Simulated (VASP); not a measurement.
# ScCd (Fm-3m) in VASP: a series of runs

Runs on ScCd. Level: r2SCAN. Tasks: single point.

Program: VASP 6.6.1. These are calculated values, not measurements. Logs are shortened: lines on timing, memory, paths and dates and some standing lists are left out, and cuts for length are marked.

### 1 The cell of the first run

The structure is cubic, space group Fm-3m (No. 225). Conventional cell: a = 5.294 Å, b = 5.294 Å, c = 5.294 Å, α = 90.00°, β = 90.00°, γ = 90.00°. Within 3.5 Å of Sc (site symmetry m-3m) lie 6 Cd at 2.65 Å. Cd (site symmetry m-3m) has 6 Sc at 2.65 Å within 3.5 Å.

### 2 Single point, r2SCAN

File POSCAR:

```
ScCd
1.0
    0.0000000000      2.6469003143      2.6469003143
    2.6469003143      0.0000000000      2.6469003143
    2.6469003143      2.6469003143      0.0000000000
Sc Cd
1 1
Direct
    0.0000000000      0.0000000000      0.0000000000
    0.5000000000      0.5000000000      0.5000000000
```

File INCAR.step1:

```
SYSTEM = ScCd
ALGO = Normal
EDIFF = 1E-5
ENCUT = 550
GGA = PE
GGA_COMPAT = .FALSE.
ISMEAR = -1
LASPH = .TRUE.
LCHARG = .FALSE.
LREAL = .FALSE.
LWAVE = .TRUE.
NBANDS = 18
NELM = 120
PREC = Accurate
SIGMA = 0.05
```

File INCAR.step2:

```
SYSTEM = ScCd
ALGO = Normal
EDIFF = 1E-6
ENCUT = 550
GGA_COMPAT = .FALSE.
ISIF = 2
ISMEAR = -1
ISTART = 1
LASPH = .TRUE.
LCHARG = .TRUE.
LELF = .TRUE.
LMIXTAU = .TRUE.
LREAL = .FALSE.
LVHAR = .TRUE.
LWAVE = .FALSE.
METAGGA = R2SCAN
NBANDS = 18
NELM = 120
PREC = Accurate
SIGMA = 0.05
```

File KPOINTS:

```
k-points
0
G
  8 8 8
  0 0 0
```

Potentials or basis: VASP PAW PBE potentials, release 64 (Sc_sv, Cd).

On the command line:

```console
cat potpaw_PBE.64/Sc_sv/POTCAR potpaw_PBE.64/Cd/POTCAR > POTCAR
cp INCAR.step1 INCAR
mpirun -np 1 vasp_std > vasp.out
cp INCAR.step2 INCAR
mpirun -np 1 vasp_std > vasp.out
```

OUTCAR:

```text
SYSTEM = ScCd
   EDIFF = 1E-6
   ENCUT = 550
   ISIF = 2
   ISMEAR = -1
   ISTART = 1
   LASPH = .TRUE.
   LREAL = .FALSE.
   METAGGA = R2SCAN
   NELM = 120
   PREC = Accurate

 ion  position               nearest neighbor table
   1  0.000  0.000  0.000-   2 2.65   2 2.65   2 2.65   2 2.65   2 2.65   2 2.65
   2  0.500  0.500  0.500-   1 2.65   1 2.65   1 2.65   1 2.65   1 2.65   1 2.65

  LATTYP: Found a face centered cubic cell.
 ALAT       =     5.2938006286

  Lattice vectors:

 A1 = (   0.0000000000,   2.6469003143,   2.6469003143)
 A2 = (   2.6469003143,   0.0000000000,   2.6469003143)
 A3 = (   2.6469003143,   2.6469003143,   0.0000000000)

Analysis of symmetry for initial positions (statically):
=====================================================================
 Subroutine PRICEL returns:
 Original cell was already a primitive cell.

 Routine SETGRP: Setting up the symmetry group for a
 face centered cubic supercell.

 Subroutine GETGRP returns: Found 48 space group operations
 (whereof 48 operations were pure point group operations)
 out of a pool of 48 trial point group operations.

The static configuration has the point symmetry O_h .

Analysis of symmetry for dynamics (positions and initial velocities):
=====================================================================
 Subroutine PRICEL returns:
 Original cell was already a primitive cell.

 Routine SETGRP: Setting up the symmetry group for a
 face centered cubic supercell.

 Subroutine GETGRP returns: Found 48 space group operations
 (whereof 48 operations were pure point group operations)
 out of a pool of 48 trial point group operations.

The dynamic configuration has the point symmetry O_h .

 Subroutine INISYM returns: Found 48 space group operations
 (whereof 48 operations are pure point group operations),
 and found     1 'primitive' translations

----------------------------------------------------------------------------------------

                                     Primitive cell

  volume of cell :      37.0888

  direct lattice vectors                    reciprocal lattice vectors
     0.000000000  2.646900314  2.646900314    -0.188900200  0.188900200  0.188900200
     2.646900314  0.000000000  2.646900314     0.188900200 -0.188900200  0.188900200
     2.646900314  2.646900314  0.000000000     0.188900200  0.188900200 -0.188900200

  length of vectors
     3.743282323  3.743282323  3.743282323     0.327184745  0.327184745  0.327184745

  position of ions in fractional coordinates (direct lattice)
     0.000000000  0.000000000  0.000000000
     0.500000000  0.500000000  0.500000000

  ion indices of the primitive-cell ions
   primitive index   ion index
                 1           1
                 2           2

----------------------------------------------------------------------------------------

 KPOINTS: k-points

Automatic generation of k-mesh.
 Grid dimensions read from file:
 generate k-points for:    8    8    8

 Generating k-lattice:

  Cartesian coordinates                     Fractional coordinates (reciprocal lattice)
    -0.023612525  0.023612525  0.023612525     0.125000000  0.000000000  0.000000000
     0.023612525 -0.023612525  0.023612525     0.000000000  0.125000000  0.000000000
     0.023612525  0.023612525 -0.023612525     0.000000000  0.000000000  0.125000000

  Length of vectors
     0.040898093  0.040898093  0.040898093

  Shift w.r.t. Gamma in fractional coordinates (k-lattice)
     0.000000000  0.000000000  0.000000000

 Subroutine IBZKPT returns following result:
 ===========================================

 Found     29 irreducible k-points:

 Following reciprocal coordinates:
            Coordinates               Weight
  0.000000  0.000000  0.000000      1.000000
  0.125000  0.000000  0.000000      8.000000
  0.250000  0.000000  0.000000      8.000000
  0.375000  0.000000  0.000000      8.000000
  0.500000  0.000000  0.000000      4.000000
  0.125000  0.125000  0.000000      6.000000
[... 16 lines left out ...]
  0.500000  0.250000  0.125000     48.000000
 -0.375000  0.250000  0.125000     24.000000
 [... further k-points ...]
   k-points           NKPTS =     29   k-points in BZ     NKDIM =     29   number of bands    NBANDS=     18
   number of dos      NEDOS =    301   number of ions     NIONS =      2
   total plane-waves  NPLWV =  27000
   dimension x,y,z NGX =    30 NGY =   30 NGZ =   30
   dimension x,y,z NGXF=    60 NGYF=   60 NGZF=   60
   ions per type =               1   1
   NGX,Y,Z   is equivalent  to a cutoff of  13.32, 13.32, 13.32 a.u.
   NGXF,Y,Z  is equivalent  to a cutoff of  26.65, 26.65, 26.65 a.u.
 SYSTEM =  ScCd
   PREC   = accura    normal or accurate (medium, high low for compatibility)
   ISTART =      1    job   : 0-new  1-cont  2-samecut
   ICHARG =      0    charge: 1-file 2-atom 10-const
   ISPIN  =      1    spin polarized calculation?
   LNONCOLLINEAR =      F non collinear calculations
   LSORBIT =      F    spin-orbit coupling
   LASPH  =      T    aspherical Exc in radial PAW
   ENCUT  =  550.0 eV  40.42 Ry    6.36 a.u.   7.16  7.16  7.16*2*pi/ulx,y,z
   NELM   =    120;   NELMIN=  2; NELMDL=  0     # of ELM steps
   EDIFF  = 0.1E-05   stopping-criterion for ELM
   LREAL  =      F    real-space projection
   EDIFFG = 0.1E-04   stopping-criterion for IOM
   NSW    =      0    number of steps for IOM
   IBRION =     -1    ionic relax: 0-MD 1-quasi-New 2-CG
   NFREE  =      0    steps in history (QN), initial steepest desc. (CG)
   ISIF   =      2    stress and relaxation
   ISYM   =      2    0-nonsym 1-usesym 2-fastsym
   POTIM  = 0.5000    time-step for ionic-motion
   TEBEG  =    0.0;   TEEND  =   0.0 temperature during run
   PSTRESS=    0.0 pullay stress
   NELECT =      23.0000    total number of electrons
   NUPDOWN=      -1.0000    fix difference up-down
   EMIN   =  10.00;   EMAX   =-10.00  energy-range for DOS
   EFERMI =   0.00;   METHOD = LEGACY
   ISMEAR =    -1;   SIGMA  =   0.05  broadening in eV -4-tet -1-fermi 0-gaus
   EFERMI_NEDOS =   21; number of points for ismear=-14 and -15
   IALGO  =     38    algorithm
   IMIX   =      4    mixing-type and parameters
     AMIX     =   0.40;   BMIX     =  1.00
     AMIX_MAG =   1.60;   BMIX_MAG =  1.00
  volume/ion in A,a.u.               =      18.54       125.14
  Fermi-wavevector in a.u.,A,eV,Ry     =   1.396057  2.638165 26.517422  1.948976
  Thomas-Fermi vector in A             =   2.519449
   LORBIT       =      0    0 simple, 1 ext, 2 COOP (PROOUT), +10 PAW based schemes
   METAGGA = R2SCAN    functional components
   LHFCALC =     F    Hartree Fock is set to
   AEXX    =    0.0000 exact exchange contribution
   IVDW    =     0    specifies the selected vdW correction
   LEPSILON=     F    determine dielectric tensor
   LRPA    =     F    only Hartree local field effects (RPA)
 non-spin polarized calculation
  energy-cutoff  :      550.00
  volume of cell :       37.09
 maximum number of plane-waves:      1106
 NGX is ok and might be reduce to    30
   NGX = 15   NGY = 15   NGZ = 15

 number of electron      23.0000004 magnetization

 Free energy of the ion-electron system (eV)
  ---------------------------------------------------
  ext. energy  EPLUGINS =         0.00000000
  ---------------------------------------------------
  free energy    TOTEN  =       -30.29638064 eV

  energy without entropy =      -30.28421758  energy(sigma->0) =      -30.29029911

 E-fermi :   4.8236     XC(G=0): -12.3366

 val. band max:        4.7451334416   @ k =  -0.3750   0.1250   0.0000
 cond. band min:       4.8387898243   @ k =   0.5000   0.0000   0.0000
 fundamental gap:      0.0936563826
 Fermi energy:         4.8236159599

 k-point     1 :       0.0000    0.0000    0.0000
  band No.  band energies     occupation
      1     -46.7716      2.00000
      2     -24.4582      2.00000
      3     -24.4582      2.00000
      4     -24.4582      2.00000
      5      -5.4334      2.00000
      6      -5.4334      2.00000
[... 10 lines left out ...]
     17      13.1310      0.00000
     18      13.1310      0.00000

 k-point     2 :       0.1250    0.0000    0.0000
  band No.  band energies     occupation
      1     -46.7695      2.00000
      2     -24.4796      2.00000
      3     -24.4638      2.00000
      4     -24.4638      2.00000
      5      -5.3850      2.00000
      6      -5.3850      2.00000
[... 10 lines left out ...]
     17      13.6780      0.00000
     18      13.6786      0.00000

 k-point     3 :       0.2500    0.0000    0.0000
  band No.  band energies     occupation
      1     -46.7646      2.00000
      2     -24.5308      2.00000
      3     -24.4774      2.00000
      4     -24.4774      2.00000
      5      -5.2762      2.00000
      6      -5.2762      2.00000
[... 10 lines left out ...]
     17      14.3786      0.00000
     18      14.6898      0.00000

 k-point     4 :       0.3750    0.0000    0.0000
  band No.  band energies     occupation
      1     -46.7597      2.00000
      2     -24.5814      2.00000
      3     -24.4909      2.00000
      4     -24.4909      2.00000
      5      -5.2161      2.00000
      6      -5.1797      2.00000
[... 375 lines left out ...]
      4     -24.4876      2.00000
      5      -5.3074      2.00000
      6      -5.3048      2.00000
[... 10 lines left out ...]
     17      11.0427      0.00000
     18      13.7409      0.00000

 k-point    23 :       0.5000    0.2500    0.1250
  band No.  band energies     occupation
      1     -46.7580      2.00000
      2     -24.5709      2.00000
      3     -24.5103      2.00000
      4     -24.4989      2.00000
      5      -5.2680      2.00000
      6      -5.2332      2.00000
[... 10 lines left out ...]
     17      11.2965      0.00000
     18      12.7931      0.00000

 k-point    24 :      -0.3750    0.2500    0.1250
  band No.  band energies     occupation
      1     -46.7565      2.00000
      2     -24.5788      2.00000
      3     -24.5193      2.00000
      4     -24.5035      2.00000
      5      -5.2420      2.00000
      6      -5.1742      2.00000
[... 10 lines left out ...]
     17      11.8856      0.00000
     18      12.0184      0.00000

 [... further k-points ...]

------------------------ aborting loop because EDIFF is reached ----------------------------------------

  FORCE on cell =-STRESS in cart. coord.  units (eV):
  Direction    XX          YY          ZZ          XY          YZ          ZX
  --------------------------------------------------------------------------------------
  -------------------------------------------------------------------------------------
  Total        7.1837028      7.1837028      7.1837028      0.0000000     -0.0000000     -0.0000000
  in kB      310.3245896    310.3245896    310.3245896      0.0000000     -0.0000000     -0.0000000
  external PRESSURE =     310.3245896 kB  Pullay stress =       0.0000000 kB

 VOLUME and BASIS-vectors are now :
 -----------------------------------------------------------------------------
  energy-cutoff  :      550.00
  volume of cell :       37.09
      direct lattice vectors                 reciprocal lattice vectors
     0.000000000  2.646900314  2.646900314    -0.188900200  0.188900200  0.188900200
     2.646900314  0.000000000  2.646900314     0.188900200 -0.188900200  0.188900200
     2.646900314  2.646900314  0.000000000     0.188900200  0.188900200 -0.188900200

 POSITION                                       TOTAL-FORCE (eV/Angst)
 -----------------------------------------------------------------------------------
      0.00000      0.00000      0.00000         0.000000      0.000000      0.000000
      2.64690      2.64690      2.64690        -0.000000     -0.000000     -0.000000
 -----------------------------------------------------------------------------------
    total drift:                                0.000000      0.000000      0.000000

  FREE ENERGIE OF THE ION-ELECTRON SYSTEM (eV)
  ---------------------------------------------------
  free  energy   TOTEN  =       -30.2963806434 eV

  energy  without entropy=      -30.2842175848  energy(sigma->0) =      -30.29029911
```

It took 84 s on 1 thread of Intel Xeon 6975P-C (Granite Rapids), shared host; peak memory 0.18 GiB.

What came out:

```yaml
Free_energy: -30.2964 eV
Pressure: 31.0 GPa
Band_gap_on_the_k_mesh: zero (an odd number of electrons rules out a gap without spin polarisation)
```

Caveat: the cell stands under pressure; the PAW data sets were made with another functional, which shifts forces and pressure a little.

### 3 Single point, r2SCAN

This run uses another cell than the first one, of 19.84 Å³/atom.

File POSCAR:

```
ScCd
1.0
    0.0000000000      2.7069911245      2.7069911245
    2.7069911245      0.0000000000      2.7069911245
    2.7069911245      2.7069911245      0.0000000000
Sc Cd
1 1
Direct
    0.0000000000      0.0000000000      0.0000000000
    0.5000000000      0.5000000000      0.5000000000
```

File INCAR.step1:

```
SYSTEM = ScCd
  PREC = Accurate
  ENCUT = 550
  ISMEAR = -1
  SIGMA = 0.05
  LREAL = .False.
  LASPH = .True.
  NELM = 120
  NBANDS = 18
  GGA = PE
  ALGO = Normal
  EDIFF = 1E-5
  LWAVE = .True.
  LCHARG = .False.
  GGA_COMPAT = .False.
```

File INCAR.step2:

```
SYSTEM = ScCd
  PREC = Accurate
  ENCUT = 550
  EDIFF = 1E-6
  ISMEAR = -1
  SIGMA = 0.05
  LREAL = .False.
  LASPH = .True.
  NELM = 120
  ALGO = Normal
  ISIF = 2
  LWAVE = .False.
  LCHARG = .True.
  METAGGA = R2SCAN
  LMIXTAU = .True.
  LELF = .True.
  LVHAR = .True.
  NBANDS = 18
  ISTART = 1
  GGA_COMPAT = .False.
```

File KPOINTS:

```
Automatic mesh
0
Gamma
  8 8 8
  0 0 0
```

Potentials or basis: VASP PAW PBE potentials, release 64 (Sc_sv, Cd).

On the command line:

```console
cat potpaw_PBE.64/Sc_sv/POTCAR potpaw_PBE.64/Cd/POTCAR > POTCAR
cp INCAR.step1 INCAR
mpirun -np 1 vasp_std > vasp.out
cp INCAR.step2 INCAR
mpirun -np 1 vasp_std > vasp.out
```

Run time: 76 s. Hardware: 1 thread of Intel Xeon 6975P-C (Granite Rapids), shared host; peak memory 0.18 GiB.

It converged, with:

| Quantity | Value |
| --- | --- |
| Free energy | -30.7107 eV |
| Pressure | 20.7 GPa |
| Band gap on the k mesh | zero (an odd number of electrons rules out a gap without spin polarisation) |

Levels at points of the mesh, in eV from the Fermi level:
```csv
k point,band 7,band 8,band 9,band 10,band 11,band 12,band 13,band 14,band 15,band 16
"(0.00, 0.00, 0.00)",-9.83,-9.83,-9.83,-8.14,1.65,1.65,1.65,2.59,2.59,7.77
"(0.50, 0.00, 0.00)",-9.78,-9.52,-9.52,-3.86,-3.62,0.04,0.04,2.55,2.55,3.48
"(0.50, 0.50, 0.00)",-9.85,-9.42,-9.42,-4.17,-2.00,0.36,2.96,2.96,2.97,2.97
```

Caveat: the cell stands under pressure; the PAW data sets were made with another functional, which shifts forces and pressure a little.

[end of part 1 of 2]

The gap in the log of VASP goes by the Fermi energy; the results here count the filled bands.